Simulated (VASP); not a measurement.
# BePd3 (Pm-3m) in VASP: single point with PBE

Aim: the single point of BePd3 with PBE.

Program: VASP 6.6.1. These are calculated values, not measurements. Logs are shortened: lines on timing, memory, paths and dates and some standing lists are left out, and cuts for length are marked.

## 1. The cell of the first run

Symmetry: Pm-3m, No. 221, cubic system. The conventional cell has a = 3.688 Å, b = 3.688 Å, c = 3.688 Å, α = 90.00°, β = 90.00°, γ = 90.00°. Pd (site symmetry 4/mmm) has 8 Pd at 2.61 Å and 4 Be at 2.61 Å within 3.4 Å. Within 3.4 Å of Be (site symmetry m-3m) lie 12 Pd at 2.61 Å.

## 2. Single point, PBE

File INCAR:

```
PREC     = Accurate       # precision mode
ENCUT    = 600            # plane-wave cutoff, eV
EDIFF    = 1E-6           # SCF threshold, eV
ISMEAR   = -1             # smearing method
SIGMA    = 0.0489         # smearing width, eV
LREAL    = F              # projectors in reciprocal space
LASPH    = T              # aspherical terms in the spheres
NELM     = 120            # most SCF steps
ALGO     = Normal         # electronic algorithm
ISIF     = 2              # what is computed and relaxed
LWAVE    = F              # write WAVECAR
LCHARG   = T              # write CHGCAR
GGA      = PE             # functional
LELF     = T              # ELF
LVHAR    = T            
NBANDS   = 24             # bands
GGA_COMPAT= F
```

File KPOINTS:

```
regular mesh
0
Gamma
  9 9 9
```

File POSCAR:

```
BePd3
1.0
    3.6880960000      0.0000000000      0.0000000000
    0.0000000000      3.6880960000      0.0000000000
    0.0000000000      0.0000000000      3.6880960000
Pd Be
3 1
Direct
    0.0000000000      0.5000000000      0.5000000000
    0.5000000000      0.0000000000      0.5000000000
    0.5000000000      0.5000000000      0.0000000000
    0.0000000000      0.0000000000      0.0000000000
```

Potentials or basis: VASP PAW PBE potentials, release 64 (Pd, Be).

Launch:

```
cat potpaw_PBE.64/Pd/POTCAR potpaw_PBE.64/Be/POTCAR > POTCAR
mpirun -np 1 vasp_std > vasp.out
```

OUTCAR:

```text
PREC = Accurate
   ENCUT = 600
   EDIFF = 1E-6
   ISMEAR = -1
   LREAL = F
   LASPH = T
   NELM = 120
   ISIF = 2
   GGA = PE

 ion  position               nearest neighbor table
   1  0.000  0.500  0.500-   2 2.61   3 2.61   4 2.61   3 2.61   4 2.61   2 2.61   4 2.61   4 2.61
                             2 2.61   3 2.61   3 2.61   2 2.61
   2  0.500  0.000  0.500-   1 2.61   3 2.61   4 2.61   3 2.61   4 2.61   1 2.61   3 2.61   3 2.61
                             1 2.61   4 2.61   4 2.61   1 2.61
   3  0.500  0.500  0.000-   1 2.61   2 2.61   4 2.61   1 2.61   2 2.61   2 2.61   4 2.61   2 2.61
                             1 2.61   4 2.61   1 2.61   4 2.61
   4  0.000  0.000  0.000-   1 2.61   2 2.61   3 2.61   1 2.61   2 2.61   1 2.61   3 2.61   1 2.61
                             2 2.61   3 2.61   2 2.61   3 2.61

  LATTYP: Found a simple cubic cell.
 ALAT       =     3.6880960000

  Lattice vectors:

 A1 = (   3.6880960000,   0.0000000000,   0.0000000000)
 A2 = (   0.0000000000,   3.6880960000,   0.0000000000)
 A3 = (   0.0000000000,   0.0000000000,   3.6880960000)

Analysis of symmetry for initial positions (statically):
=====================================================================
 Subroutine PRICEL returns:
 Original cell was already a primitive cell.

 Routine SETGRP: Setting up the symmetry group for a
 simple cubic supercell.

 Subroutine GETGRP returns: Found 48 space group operations
 (whereof 48 operations were pure point group operations)
 out of a pool of 48 trial point group operations.

The static configuration has the point symmetry O_h .

Analysis of symmetry for dynamics (positions and initial velocities):
=====================================================================
 Subroutine PRICEL returns:
 Original cell was already a primitive cell.

 Routine SETGRP: Setting up the symmetry group for a
 simple cubic supercell.

 Subroutine GETGRP returns: Found 48 space group operations
 (whereof 48 operations were pure point group operations)
 out of a pool of 48 trial point group operations.

The dynamic configuration has the point symmetry O_h .

 Subroutine INISYM returns: Found 48 space group operations
 (whereof 48 operations are pure point group operations),
 and found     1 'primitive' translations

----------------------------------------------------------------------------------------

                                     Primitive cell

[... 93 lines left out ...]
   NELM   =    120;   NELMIN=  2; NELMDL= -5     # of ELM steps
   EDIFF  = 0.1E-05   stopping-criterion for ELM
   LREAL  =      F    real-space projection
   EDIFFG = 0.1E-04   stopping-criterion for IOM
   NSW    =      0    number of steps for IOM
   IBRION =     -1    ionic relax: 0-MD 1-quasi-New 2-CG
   NFREE  =      0    steps in history (QN), initial steepest desc. (CG)
   ISIF   =      2    stress and relaxation
   ISYM   =      2    0-nonsym 1-usesym 2-fastsym
   POTIM  = 0.5000    time-step for ionic-motion
   TEBEG  =    0.0;   TEEND  =   0.0 temperature during run
   PSTRESS=    0.0 pullay stress
   NELECT =      32.0000    total number of electrons
   NUPDOWN=      -1.0000    fix difference up-down
   EMIN   =  10.00;   EMAX   =-10.00  energy-range for DOS
   EFERMI =   0.00;   METHOD = LEGACY
   ISMEAR =    -1;   SIGMA  =   0.05  broadening in eV -4-tet -1-fermi 0-gaus
   EFERMI_NEDOS =   21; number of points for ismear=-14 and -15
   IALGO  =     38    algorithm
   IMIX   =      4    mixing-type and parameters
     AMIX     =   0.40;   BMIX     =  1.00
     AMIX_MAG =   1.60;   BMIX_MAG =  1.00
  volume/ion in A,a.u.               =      12.54        84.63
  Fermi-wavevector in a.u.,A,eV,Ry     =   1.409254  2.663104 27.021127  1.985997
  Thomas-Fermi vector in A             =   2.531329
   LORBIT       =      0    0 simple, 1 ext, 2 COOP (PROOUT), +10 PAW based schemes
   GGA     = PE    functional components
   LHFCALC =     F    Hartree Fock is set to
   AEXX    =    0.0000 exact exchange contribution
   IVDW    =     0    specifies the selected vdW correction
   LEPSILON=     F    determine dielectric tensor
   LRPA    =     F    only Hartree local field effects (RPA)
 non-spin polarized calculation
  energy-cutoff  :      600.00
  volume of cell :       50.17
 maximum number of plane-waves:      1743
 NGX is ok and might be reduce to    30
   NGX = 15   NGY = 15   NGZ = 15

 number of electron      32.0000010 magnetization

 Free energy of the ion-electron system (eV)
  ---------------------------------------------------
  ext. energy  EPLUGINS =         0.00000000
  ---------------------------------------------------
  free energy    TOTEN  =       -19.76163276 eV

  energy without entropy =      -19.73378880  energy(sigma->0) =      -19.74771078

 E-fermi :  10.4068     XC(G=0): -13.0015

 val. band max:       10.4041374818   @ k =   0.4444   0.3333   0.1111
 cond. band min:      10.4203323488   @ k =   0.0000   0.0000   0.0000
 fundamental gap:      0.0161948670
 Fermi energy:        10.4068416342

 k-point     1 :       0.0000    0.0000    0.0000
  band No.  band energies     occupation
      1       1.8654      2.00000
      2       3.4499      2.00000
      3       4.8303      2.00000
      4       4.8303      2.00000
      5       4.8303      2.00000
      6       5.1962      2.00000
[... 637 lines left out ...]
     23      21.1000      0.00000
     24      23.0888      0.00000

 [... further k-points ...]

------------------------ aborting loop because EDIFF is reached ----------------------------------------

  FORCE on cell =-STRESS in cart. coord.  units (eV):
  Direction    XX          YY          ZZ          XY          YZ          ZX
  --------------------------------------------------------------------------------------
  -------------------------------------------------------------------------------------
  Total        6.6426483      6.6426483      6.6426483      0.0000000     -0.0000000      0.0000000
  in kB      212.1510532    212.1510532    212.1510532      0.0000000     -0.0000000      0.0000000
  external PRESSURE =     212.1510532 kB  Pullay stress =       0.0000000 kB

 VOLUME and BASIS-vectors are now :
 -----------------------------------------------------------------------------
  energy-cutoff  :      600.00
  volume of cell :       50.17
      direct lattice vectors                 reciprocal lattice vectors
     3.688096000  0.000000000  0.000000000     0.271142617  0.000000000  0.000000000
     0.000000000  3.688096000  0.000000000     0.000000000  0.271142617  0.000000000
     0.000000000  0.000000000  3.688096000     0.000000000  0.000000000  0.271142617

 POSITION                                       TOTAL-FORCE (eV/Angst)
 -----------------------------------------------------------------------------------
      0.00000      1.84405      1.84405         0.000000      0.000000      0.000000
      1.84405      0.00000      1.84405         0.000000      0.000000      0.000000
      1.84405      1.84405      0.00000         0.000000      0.000000      0.000000
      0.00000      0.00000      0.00000         0.000000      0.000000      0.000000
 -----------------------------------------------------------------------------------
    total drift:                                0.000000      0.000000     -0.000000

  FREE ENERGIE OF THE ION-ELECTRON SYSTEM (eV)
  ---------------------------------------------------
  free  energy   TOTEN  =       -19.7616327606 eV

  energy  without entropy=      -19.7337887972  energy(sigma->0) =      -19.74771078
```

OSZICAR:

```text
N       E                     dE             d eps       ncg     rms          rms(c)
DAV:   1     0.217758212412E+03    0.21776E+03   -0.17942E+04  1680   0.148E+03
DAV:   2    -0.161678751530E+02   -0.23393E+03   -0.21703E+03  1832   0.321E+02
DAV:   3    -0.209865430266E+02   -0.48187E+01   -0.47675E+01  2008   0.524E+01
DAV:   4    -0.210318911924E+02   -0.45348E-01   -0.45338E-01  1928   0.520E+00
DAV:   5    -0.210328694335E+02   -0.97824E-03   -0.97823E-03  2016   0.781E-01    0.173E+01
DAV:   6    -0.199080349472E+02    0.11248E+01   -0.37485E+00  1856   0.176E+01    0.843E+00
DAV:   7    -0.197945483153E+02    0.11349E+00   -0.23055E-01  1760   0.460E+00    0.504E+00
DAV:   8    -0.197619003011E+02    0.32648E-01   -0.17816E-02  1968   0.111E+00    0.377E-01
DAV:   9    -0.197616581156E+02    0.24219E-03   -0.84031E-04  1824   0.187E-01    0.659E-02
DAV:  10    -0.197616327244E+02    0.25391E-04   -0.19168E-04  2032   0.103E-01    0.127E-02
DAV:  11    -0.197616327606E+02   -0.36246E-07   -0.45958E-06  1928   0.159E-02
   1 F= -.19761633E+02 E0= -.19747711E+02  d E =-.278440E-01
```

Run time: 55 s. Hardware: 1 thread of Intel Xeon 8481C, shared host; peak memory 0.19 GiB.

Results:

```yaml
Free_energy: -19.7616 eV
Pressure: 21.2 GPa
Band_gap_on_the_k_mesh: zero (bands 16 and 17 overlap by 0.83 eV)
```

Caveat: the cell stands under pressure.
